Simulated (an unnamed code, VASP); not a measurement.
# Te2W: VASP beside the unnamed code, part 2 of 2

One calculation is typed for both programs; each brings its own data sets. How far apart do they land? Of the first pair: The structure shown is the end of the unnamed-code relaxation below.

VASP 6.6.1 and the unnamed code.

So far: Starting point; the unnamed code: relaxation, PBEsol; VASP: single point, PBEsol, relaxed cell, pair 1; Side by side.

### Step 5. The unnamed code: relaxation, PBEsol

Level of this step: the unnamed code beside VASP: Kohn-Sham DFT, plane waves, PBEsol (unnamed code).

The two programs are compared at the cell with which this relaxation starts, whose forces are those of its first step.

The structure compared here is the start of the unnamed-code relaxation; VASP solves that cell, so the two are compared at the walk's first step.

Input file input.yaml:

```yaml
crystal:
  lattice:
    - [3.53, 0.0, 0.0]
    - [-1.765, 3.05707, 0.0]
    - [0.0, 0.0, 20.0]
  atoms:
    - { symbol: W, position: [0.333333, 0.666667, 0.5] }
    - { symbol: Te, position: [0.666667, 0.333333, 0.59] }
    - { symbol: Te, position: [0.666667, 0.333333, 0.41] }
  periodic: [true, true, false]
kpoints:
  mp_grid: { grid: [9, 9, 1] }
hamiltonian:
  xc: pbesol
  pseudopotentials: { kind: paw, paw: { folder: soft_1 }, xc_functional: pbe }
scf:
  occupations: { method: gaussian, width: 0.02 }
output:
  forces: true
  stress: true
  eigenvalues: true
  write_density: true
  write_potential: true
  elf: true
  volumetric_format: npy
relax:
  adjacent_minimum: "off"
  f_tol: 0.005
  max_steps: 80
  cell: { stress_2d_tol: 0.02 }
```

Run with:

```
dft run input.yaml --threads 4 --pin off --max-ram 16384MiB --backend cpu --events-out ev --progress --plain --runs-dir out
```

Numbers of over 12 decimals in the logs are rounded to 6 here.

What it wrote:

```text
[...]
° read free of the cell's end (the report's vacuum.weakly_bound_levels)
--- Relaxed structure (5 steps of the walk, 5 accepted, 1 SCFs on fresh bases) ---
[...]
cell:  # Å, volume = 328.0060 Å³
    - [3.495382, 0, 0]
    - [-1.747691, 3.027090, 0]
    - [0, 0, 31.0]
  atoms:
    - { symbol: W, position: [0.333333, 0.666667, 0.322581] }
    - { symbol: Te, position: [0.666667, 0.333333, 0.380992] }
    - { symbol: Te, position: [0.666667, 0.333333, 0.264169] }
[key lines of the parts left out:]
SCF converged after 7 iterations
Free energy (F): -24060.970579 eV
Fermi energy:    -4.143460 eV
P = ½ c Tr σ = -0.0033 N/m
```

It took 23 s on 4 threads of Arm Neoverse V2, shared host; peak memory 0.63 GiB.

### Step 6. VASP: single point, PBEsol, start cell, pair 2

The same cell, functional, mesh and smearing now go to VASP, with its own data sets.

Input file INCAR:

```
SYSTEM = Te2W
PREC = Accurate
ENCUT = 520
EDIFF = 1E-06
NELM = 120
ISMEAR = 0
SIGMA = 0.02
LREAL = .FALSE.
ALGO = Normal
GGA = PS
NBANDS = 15
LASPH = .TRUE.
LORBIT = 11
LWAVE = .FALSE.
LCHARG = .FALSE.
ISIF = 2
LDIPOL = .TRUE.
IDIPOL = 3
DIPOL = 0.5 0.5 0.323
LVHAR = .TRUE.
GGA_COMPAT = .FALSE.
EFERMI = MIDGAP
NELMDL = -8
KPAR = 2
```

Input file POSCAR:

```
Te2W
1.0
    3.5300000000      0.0000000000      0.0000000000
   -1.7650000000      3.0570700000      0.0000000000
    0.0000000000      0.0000000000     31.0000000000
W Te
1 2
Direct
    0.3333333879      0.6666667757      0.3225806452
    0.6666666121      0.3333332243      0.3806451613
    0.6666666121      0.3333332243      0.2645161290
```

Input file KPOINTS:

```
Automatic mesh
0
Gamma
9 9 1
0 0 0
```

PAW data sets: W and Te (PBE family, release 64).

Run with:

```
mpirun -np 2 vasp_std
```

What it wrote:

```text
[banner, memory and clock lines left out]
running    2 mpi-ranks, on    1 nodes
[...]
[... a notice as in an earlier step ...]

 LDA part: xc-table for (Slater+PW92), standard interpolation
 POSCAR, INCAR and KPOINTS ok, starting setup
[...]
entering main loop
       N       E                     dE             d eps       ncg     rms          rms(c)
DAV:   1     0.118673567170E+03    0.11867E+03   -0.52649E+03   360   0.815E+02
DAV:   2    -0.787981258120E+01   -0.12655E+03   -0.11823E+03   621   0.144E+02
DAV:   3    -0.214739792401E+02   -0.13594E+02   -0.13419E+02   507   0.565E+01
DAV:   4    -0.218653604725E+02   -0.39138E+00   -0.38987E+00   491   0.126E+01
[...]
DAV:  24    -0.210850341112E+02   -0.35867E-05   -0.98288E-08   313   0.149E-03    0.960E-04
DAV:  25    -0.210850359675E+02   -0.18563E-05   -0.46526E-08   320   0.853E-04    0.998E-04
DAV:  26    -0.210850363883E+02   -0.42078E-06   -0.72973E-09   341   0.340E-04
   1 F= -.21085036E+02 E0= -.21085036E+02  d E =0.000000E+00
```

From OUTCAR (step 6):

```text
  Total       -0.9510344     -0.9510346     -0.3420454      0.0000000      0.0000000      0.0000000
  in kB       -4.5547553     -4.5547562     -1.6381458      0.0000000      0.0000000      0.0000000
  external PRESSURE =      -3.5825524 kB  Pullay stress =       0.0000000 kB

 POSITION                                       TOTAL-FORCE (eV/Angst)
 -----------------------------------------------------------------------------------
      0.00000      2.03805     10.00000         0.000000      0.000000     -0.000000
      1.76500      1.01902     11.80000         0.000000      0.000000     -0.092211
      1.76500      1.01902      8.20000        -0.000000      0.000000      0.092211
 -----------------------------------------------------------------------------------
    total drift:                                0.000000      0.000194     -0.000010

  FREE ENERGIE OF THE ION-ELECTRON SYSTEM (eV)
  ---------------------------------------------------
  free  energy   TOTEN  =       -21.0850363883 eV

  energy  without entropy=      -21.0850363883  energy(sigma->0) =      -21.08503639

[... 1 part as in an earlier step ...]

[... 2 further parts left out ...]
[key lines of the parts left out:]
E-fermi :  -1.6047
```

The run ends at a pressure of -0.36 GPa, with forces up to 0.092 eV/Å.

### Step 7. Differences

What differs besides the data sets and the points named for the pairs above, as far as they apply: the data sets hold 46 valence electrons in the unnamed code (on its PAW soft_1 files) and 18 in VASP; the unnamed code takes its cutoff from its data sets, VASP runs at 520 eV. Total energies have different zeros and are not compared.

Forces (eV/Å; atoms numbered as in POSCAR):

```tsv
atom	unnamed code x, y, z	VASP x, y, z
W1	0.000, 0.000, 0.000	0.000, 0.000, 0.000
Te2	0.000, 0.000, -0.048	0.000, 0.000, -0.092
Te3	0.000, 0.000, 0.048	0.000, 0.000, 0.092
```

The forces differ by 21 meV/Å r.m.s., which is 47.8 % of the r.m.s. force of 0.043 eV/Å (both taken over all components). Where the cell holds vacuum, a pressure given here is an average over it and none of the material.

### Step 8. Results

| Property | Result |
| --- | --- |
| r.m.s. force difference (single point, PBEsol, relaxed cell, pair 1) | 20 meV/Å |
| r.m.s. force difference (single point, PBEsol, start cell, pair 2) | 21 meV/Å |

In words: The r.m.s. force difference is 21 meV/Å (single point, PBEsol, start cell, pair 2), beyond the 12 meV/Å picked in this series as the mark of a large difference. The data sets hold unlike numbers of valence electrons (46 in the unnamed code and 18 in VASP), so part of the differences may come from the potentials. What causes the difference of the single point, PBEsol, relaxed cell, pair 1 pair stays open here. What causes the difference of the single point, PBEsol, start cell, pair 2 pair stays open here. Such differences can come from data sets, numerical settings and the points named under the comparisons, not from the functional's error against experiment.

[Lines on the potential files, build, host, timing and source positions are cut from VASP's logs without a mark.]

[Logs are printed without paths, hosts, clocks, repeated set-up lines and the standing remarks that a program may print on its own settings, such as how far it seeks lower states.]

[Hosts, paths, dates, database ids (printed as entryN), source tags and the programs' standing remarks are cut or masked in the printed files.]

[VASP runs that did not converge can be left out without a line of their own.]
